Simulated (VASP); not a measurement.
## BiSb: band edges, masses and strain

The runs below take BiSb at its given cell and follow the band edges through several levels. The cell is generated by rule, not measured, and may not be a known phase.

Method: PBE; plane waves and PAW (Sb, Bi_d), in the first sound run; inputs show where later runs differ, in VASP 6.6.1.

Report form: the programs' logs are mostly left out.

The structure was built from a prototype and need not be the compound's stable phase.

**1. The starting structure**

It takes space group Fm-3m (No. 225, cubic). The conventional cell has a = 6.300 Å, b = 6.300 Å, c = 6.300 Å, α = 90.00°, β = 90.00°, γ = 90.00°. Nearest to Sb lie 6 Bi at 3.15 Å. Bi has 6 Sb at 3.15 Å nearest. Farther neighbours are not listed.

**2. Relaxation of the atoms**

The cell is kept as given; the atoms are relaxed first, so that no residual force shifts the band edges.

The input, INCAR:

```
SYSTEM = BiSb
PREC = Accurate
ENCUT = 400
EDIFF = 1E-06
NELM = 100
ISMEAR = 0
SIGMA = 0.02
LREAL = .FALSE.
ALGO = Normal
GGA = PE
NBANDS = 16
LORBIT = 11
LWAVE = .FALSE.
LCHARG = .FALSE.
KPAR = 4
IBRION = 2
NSW = 40
ISIF = 2
EDIFFG = -0.005
```

The input, POSCAR:

```
BiSb
1.0
    0.0000000000      3.1500000000      3.1500000000
    3.1500000000      0.0000000000      3.1500000000
    3.1500000000      3.1500000000      0.0000000000
Sb Bi
1 1
Direct
    0.0000000000      0.0000000000      0.0000000000
    0.5000000000      0.5000000000      0.5000000000
```

The input, KPOINTS:

```
Automatic mesh
0
Gamma
8 8 8
0 0 0
```

Potentials, in the order of the species: Sb and Bi_d (PBE family, release 64).

On the command line:

```sh
> mpirun -np 4 vasp_std
```

Run time: 4 s. Hardware: 4 MPI ranks of Intel Xeon 6975P-C (Granite Rapids), shared host; peak memory 0.64 GiB; 14 s of CPU time.

The k-mesh is coarse for a metal. The run keeps the 48 symmetry operations of its start, so it cannot find a distortion of lower symmetry.

The forces vanish from the start, and no atom moves.

Numbers from this step:

* SCF cycles: 12
* electrons: 20
* bands: 16
* irreducible k-points: 29
* symmetry operations: 48
* free energy (TOTEN): -7.920 eV
* energy at zero smearing: -7.920 eV
* Fermi energy: 7.116 eV
* pressure: 2.557 GPa
* metallic: yes

**3. Bands on a dense mesh**

A dense even mesh and a path are solved together, since either alone can miss a band edge.

Changes to INCAR since step 2:

```diff
@@ -10,3 +10,3 @@
 GGA = PE
-NBANDS = 16
+NBANDS = 22
 LORBIT = 11
@@ -15,5 +15,2 @@
 KPAR = 4
-IBRION = 2
-NSW = 40
 ISIF = 2
-EDIFFG = -0.005
```

POSCAR is that of step 2.

The input, KPOINTS:

```
Automatic mesh
0
Gamma
12 12 12
0 0 0
```

The input, KPOINTS_OPT:

```
Line mode
24
Line-mode
Reciprocal
  0.00000000   0.00000000   0.00000000 GAMMA
  0.50000000   0.00000000   0.50000000 X

  0.50000000   0.00000000   0.50000000 X
  0.50000000   0.25000000   0.75000000 W

  0.50000000   0.25000000   0.75000000 W
  0.37500000   0.37500000   0.75000000 K

  0.37500000   0.37500000   0.75000000 K
  0.00000000   0.00000000   0.00000000 GAMMA

  0.00000000   0.00000000   0.00000000 GAMMA
  0.50000000   0.50000000   0.50000000 L

  0.50000000   0.50000000   0.50000000 L
  0.62500000   0.25000000   0.62500000 U

  0.62500000   0.25000000   0.62500000 U
  0.50000000   0.25000000   0.75000000 W

  0.50000000   0.25000000   0.75000000 W
  0.50000000   0.50000000   0.50000000 L

  0.50000000   0.50000000   0.50000000 L
  0.37500000   0.37500000   0.75000000 K

  0.62500000   0.25000000   0.62500000 U
  0.50000000   0.00000000   0.50000000 X
```

On the command line:

```sh
> mpirun -np 4 vasp_std
```

The job ended after 23 s (4 MPI ranks; peak memory 0.92 GiB; 86 s of CPU time).

Numbers from this step:

| Quantity | Value |
| --- | --- |
| bands | 22 |
| irreducible k-points | 72 |
| free energy (TOTEN) | -7.930 eV |
| energy at zero smearing | -7.930 eV |
| Fermi energy | 7.132 eV |
| pressure | 2.496 GPa |

The electronic bands at the labelled points (eV, zero at the Fermi level; # counts the bands kept):

```
          point     #1     #2     #3     #4     #5     #6    #7    #8
              Γ  -5.78  -1.50  -1.50  -1.50   3.32   3.32  3.32  5.15
0.48 of the way  -7.26  -2.53  -2.53  -1.64   2.10   3.33  4.08  4.08
              X  -7.97  -5.39  -3.38  -3.38   2.45   5.33  5.33  7.39
0.52 of the way  -8.48  -5.15  -3.83  -2.18   3.15   3.35  5.59  6.91
              W  -8.88  -4.58  -4.58   0.07   0.41   5.27  5.27  6.26
0.52 of the way  -8.85  -4.87  -3.85  -1.32   1.87   4.37  5.15  6.33
              K  -8.84  -4.96  -2.81  -2.61   3.38   3.58  4.21  6.53
0.52 of the way  -7.79  -2.91  -0.28   0.02   0.19   0.49  4.17  4.99
              Γ  -5.78  -1.50  -1.50  -1.50   3.32   3.32  3.32  5.15
0.48 of the way  -7.43  -1.30  -1.30  -0.86   1.65   1.65  1.70  5.26
              L  -9.59  -0.37  -0.37  -0.32  -0.32  -0.27  0.26  8.61
0.48 of the way  -9.37  -3.27  -1.83  -1.61   1.52   1.78  3.45  6.35
              U  -8.84  -4.96  -2.81  -2.61   3.38   3.58  4.21  6.53
0.48 of the way  -8.85  -4.87  -3.85  -1.32   1.87   4.37  5.15  6.33
              W  -8.88  -4.58  -4.58   0.07   0.41   5.27  5.27  6.26
0.48 of the way  -9.26  -3.45  -3.34  -0.14   0.14   3.77  3.82  6.26
              L  -9.59  -0.37  -0.37  -0.32  -0.32  -0.27  0.26  8.61
0.48 of the way  -9.37  -3.27  -1.83  -1.61   1.52   1.78  3.45  6.35
              K  -8.84  -4.96  -2.81  -2.61   3.38   3.58  4.21  6.53
      jump to U  -8.84  -4.96  -2.81  -2.61   3.38   3.58  4.21  6.53
0.48 of the way  -8.28  -5.27  -3.22  -3.14   2.93   4.62  4.74  7.13
              X  -7.97  -5.39  -3.38  -3.38   2.45   5.33  5.33  7.39
```

Of the projections kept (Sb, Bi), the largest for each band there; the rest of the weight can lie on other orbitals:

```
point       #1       #2       #3       #4       #5       #6       #7       #8
    Γ  Sb 0.54  Bi 0.52  Bi 0.52  Bi 0.52  Bi 0.59  Bi 0.59  Bi 0.59  Sb 0.51
    X  Sb 0.76  Bi 0.56  Bi 0.55  Bi 0.55  Bi 0.56  Bi 0.55  Bi 0.55  Sb 0.51
    W  Sb 0.94  Bi 0.56  Bi 0.56  Sb 0.82  Bi 0.83  Sb 0.73  Sb 0.73  Bi 0.61
    K  Sb 0.89  Bi 0.56  Bi 0.55  Bi 0.51  Bi 0.55  Sb 0.54  Bi 0.74  Sb 0.56
    Γ  Sb 0.54  Bi 0.52  Bi 0.52  Bi 0.52  Bi 0.59  Bi 0.59  Bi 0.59  Sb 0.51
    L  Sb 0.90  Sb 0.90  Sb 0.90  Bi 0.95  Bi 0.95  Sb 0.59  Bi 0.58  Bi 0.70
```

At 2.5 GPa the cell is away from the equilibrium volume of this level: left free, it would expand.

**4. Bands with spin-orbit coupling**

This step: PBE, spin-orbit coupling; plane waves and PAW (Sb, Bi_d); invented cell (VASP 6.6.1).

Spin-orbit coupling can split and shift the band edges, more so for heavy elements, so the bands are solved again with spinors.

Changes to INCAR since step 3:

```diff
@@ -10,3 +10,8 @@
 GGA = PE
-NBANDS = 22
+LNONCOLLINEAR = .TRUE.
+MAGMOM = 0 0 0 0 0 0
+NBANDS = 32
+GGA_COMPAT = .FALSE.
+LASPH = .TRUE.
+LSORBIT = .TRUE.
 LORBIT = 11
```

POSCAR is that of step 3.

The input, KPOINTS:

```
Automatic mesh
0
Gamma
8 8 8
0 0 0
```

Changes to KPOINTS_OPT since step 3:

```diff
@@ -1,3 +1,3 @@
 Line mode
-24
+16
 Line-mode
```

On the command line:

```sh
> mpirun -np 4 vasp_ncl
```

It took 63 s on 4 MPI ranks; peak memory 1.3 GiB.

LASPH is switched on together with spin-orbit coupling, so the change from the scalar run holds both.

This step gave:

| Property | Result |
| --- | --- |
| bands | 32 |
| irreducible k-points | 29 |
| free energy (TOTEN) | -8.755 eV |
| energy at zero smearing | -8.755 eV |
| Fermi energy | 6.981 eV |
| pressure | 3.072 GPa |

The spin moment in the PAW sphere vanishes on all atoms.

On-site spin-orbit energy by atom:

```
atom  on-site spin-orbit energy (eV)
 Sb1                           -0.16
 Bi2                           -1.59
```

The electronic bands at the labelled points (eV, zero at the Fermi level; # counts the bands kept):

```
          point     #5     #6     #7     #8    #9   #10   #11   #12
              Γ  -0.91  -0.91  -0.91  -0.91  2.27  2.27  4.05  4.05
0.47 of the way  -1.96  -1.96  -1.40  -1.40  2.05  2.05  3.53  3.53
              X  -3.66  -3.66  -2.87  -2.87  2.61  2.61  4.59  4.59
0.53 of the way  -3.80  -3.80  -1.95  -1.95  3.01  3.01  3.54  3.54
              W  -4.31  -4.31   0.19   0.19  0.47  0.47  5.36  5.36
0.53 of the way  -3.74  -3.74  -1.21  -1.21  1.92  1.92  4.50  4.50
              K  -2.96  -2.96  -2.22  -2.22  3.01  3.01  4.05  4.05
0.53 of the way  -0.37  -0.37   0.00   0.00  0.30  0.30  1.07  1.07
              Γ  -0.91  -0.91  -0.91  -0.91  2.27  2.27  4.05  4.05
0.53 of the way  -0.70  -0.70  -0.42  -0.42  0.73  0.73  1.98  1.98
              L  -0.57  -0.57  -0.04  -0.04  0.01  0.01  0.45  0.45
0.47 of the way  -1.94  -1.94  -1.22  -1.22  1.27  1.27  2.19  2.19
              U  -2.96  -2.96  -2.22  -2.22  3.01  3.01  4.05  4.05
0.47 of the way  -3.74  -3.74  -1.21  -1.21  1.92  1.92  4.50  4.50
              W  -4.31  -4.31   0.19   0.19  0.47  0.47  5.36  5.36
0.53 of the way  -2.87  -2.87  -0.04  -0.04  0.16  0.16  3.36  3.36
              L  -0.57  -0.57  -0.04  -0.04  0.01  0.01  0.45  0.45
0.53 of the way  -2.11  -2.11  -1.38  -1.38  1.52  1.52  2.47  2.47
              K  -2.96  -2.96  -2.22  -2.22  3.01  3.01  4.05  4.05
      jump to U  -2.96  -2.96  -2.22  -2.22  3.01  3.01  4.05  4.05
0.47 of the way  -3.44  -3.44  -2.67  -2.67  3.11  3.11  4.03  4.03
              X  -3.66  -3.66  -2.87  -2.87  2.61  2.61  4.59  4.59
```

Of the projections kept (Sb, Bi), the largest for each band there; the rest of the weight can lie on other orbitals:

```
point       #5       #6       #7       #8       #9      #10      #11      #12
    Γ  Sb 0.53  Sb 0.53  Sb 0.53  Sb 0.53  Sb 0.53  Sb 0.53  Bi 0.65  Bi 0.65
    X  Bi 0.56  Bi 0.56  Bi 0.52  Bi 0.52  Bi 0.56  Bi 0.56  Bi 0.52  Bi 0.52
    W  Bi 0.51  Bi 0.51  Sb 0.82  Sb 0.82  Bi 0.82  Bi 0.82  Sb 0.78  Sb 0.78
    K  Bi 0.54  Bi 0.54  Sb 0.50  Sb 0.50  Bi 0.51  Bi 0.51  Sb 0.60  Sb 0.60
    Γ  Sb 0.53  Sb 0.53  Sb 0.53  Sb 0.53  Sb 0.53  Sb 0.53  Bi 0.65  Bi 0.65
    L  Sb 0.85  Sb 0.85  Sb 0.90  Sb 0.90  Sb 0.64  Sb 0.64  Bi 0.93  Bi 0.93
```

**5. Orbitals for bands with HSE06, ENCUT 400**

This step: PBE; plane waves and PAW (Sb, Bi_d); invented cell (VASP 6.6.1).

The hybrid starts from PBE orbitals, which saves many expensive cycles.

The input, INCAR:

```
SYSTEM = BiSb
PREC = Accurate
ENCUT = 400
EDIFF = 1E-05
NELM = 100
ISMEAR = 0
SIGMA = 0.02
LREAL = .FALSE.
ALGO = Normal
GGA = PE
NBANDS = 16
LORBIT = 11
LWAVE = .TRUE.
LCHARG = .FALSE.
KPAR = 4
```

POSCAR is that of step 4.

The input, KPOINTS:

```
Automatic mesh
0
Gamma
4 4 4
0 0 0
```

On the command line:

```sh
> mpirun -np 4 vasp_std
```

It took 2.8 s on 4 MPI ranks; peak memory 0.59 GiB; 7.7 s of CPU time.

This step gave:

```yaml
scf_cycles: 11
bands: 16
irreducible_k_points: 8
free_energy_toten: -7.940 eV
energy_at_zero_smearing: -7.939 eV
fermi_energy: 6.853 eV
pressure: 1.855 GPa
```

The run ends at a pressure of 1.86 GPa.

**6. Bands with HSE06, ENCUT 400**

This step: HSE06; plane waves and PAW (Sb, Bi_d); invented cell (VASP 6.6.1).

A quarter of screened exact exchange corrects much of the semilocal gap error; its cost forces a coarser mesh.

The input, INCAR:

```
SYSTEM = BiSb
PREC = Accurate
ENCUT = 400
EDIFF = 1E-06
NELM = 100
ISMEAR = 0
SIGMA = 0.02
LREAL = .FALSE.
ALGO = Normal
LHFCALC = .TRUE.
AEXX = 0.25
GGA = PE
HFSCREEN = 0.2
LASPH = .TRUE.
NBANDS = 16
PRECFOCK = Fast
LORBIT = 11
LWAVE = .FALSE.
LCHARG = .FALSE.
KPAR = 4
ISIF = 2
```

POSCAR is that of step 5.

KPOINTS is that of step 5.

Changes to KPOINTS_OPT since step 4:

```diff
@@ -1,3 +1,3 @@
 Line mode
-16
+8
 Line-mode
```

The WAVECAR or CHGCAR of an earlier step is read.

On the command line:

```sh
> mpirun -np 4 vasp_std
```

Wall time 41 s (4 MPI ranks).

The run ended with an error.

VASP's message: “internal error in CHECK_GEN_LAYOUT: G-vectors changed at ik:16 old: 1144 new: 1143”. No number of this run is used.

**7. Orbitals for bands with HSE06, ENCUT 407**

Against the failed run before it, this one has the cutoff, the threshold and the exact exchange changed.

This step: PBE; plane waves and PAW (Sb, Bi_d); invented cell (VASP 6.6.1).

The input, INCAR:

```
SYSTEM = BiSb
PREC = Accurate
ENCUT = 407
EDIFF = 1E-05
NELM = 100
ISMEAR = 0
SIGMA = 0.02
LREAL = .FALSE.
ALGO = Normal
GGA = PE
NBANDS = 16
LORBIT = 11
LWAVE = .TRUE.
LCHARG = .FALSE.
KPAR = 4
```

POSCAR is that of step 6.

KPOINTS is that of step 6.

On the command line:

```sh
> mpirun -np 4 vasp_std
```

The job ended after 2.4 s (4 MPI ranks; peak memory 0.6 GiB).

Numbers from this step:

| Property | Result |
| --- | --- |
| energy at zero smearing | -7.940 eV |
| pressure | 1.890 GPa |

The run ends at a pressure of 1.89 GPa.

**8. Bands with HSE06, ENCUT 407**

This step: HSE06; plane waves and PAW (Sb, Bi_d); invented cell (VASP 6.6.1).

The input, INCAR:

```
SYSTEM = BiSb
PREC = Accurate
ENCUT = 407
EDIFF = 1E-06
NELM = 100
ISMEAR = 0
SIGMA = 0.02
LREAL = .FALSE.
ALGO = Normal
LHFCALC = .TRUE.
AEXX = 0.25
GGA = PE
HFSCREEN = 0.2
LASPH = .TRUE.
NBANDS = 16
PRECFOCK = Fast
LORBIT = 11
LWAVE = .FALSE.
LCHARG = .FALSE.
KPAR = 4
ISIF = 2
```

POSCAR is that of step 7.

KPOINTS is that of step 7.

KPOINTS_OPT is that of step 6.

The WAVECAR or CHGCAR of an earlier step is read.

On the command line:

```sh
> mpirun -np 4 vasp_std
```

Run time: 37 s. Hardware: 4 MPI ranks.

The run ended with an error.

VASP's message: “internal error in CHECK_GEN_LAYOUT: G-vectors changed at ik:15 old: 1160 new: 1159”. No number of this run is used.

**9. Outcome**

```
gap, PBE                     : none
gap with spin-orbit coupling : none
```

What this shows: At this level the bands overlap or touch. Masses were not obtained, since there is no gap at this level. The strain response was not obtained, since there is no gap at this level.

[Lines on the potential files, build, host, timing and source positions are cut from VASP's logs without a mark.]

[Logs are printed without paths, hosts, clocks, repeated set-up lines and the standing remarks that a program may print on its own settings, such as how far it seeks lower states.]

[Hosts, paths, dates, database ids (printed as entryN), source tags and the programs' standing remarks are cut or masked in the printed files.]

[In band tables of VASP the shares of atoms and orbitals are scaled to a sum of 1 inside the atoms' spheres.]
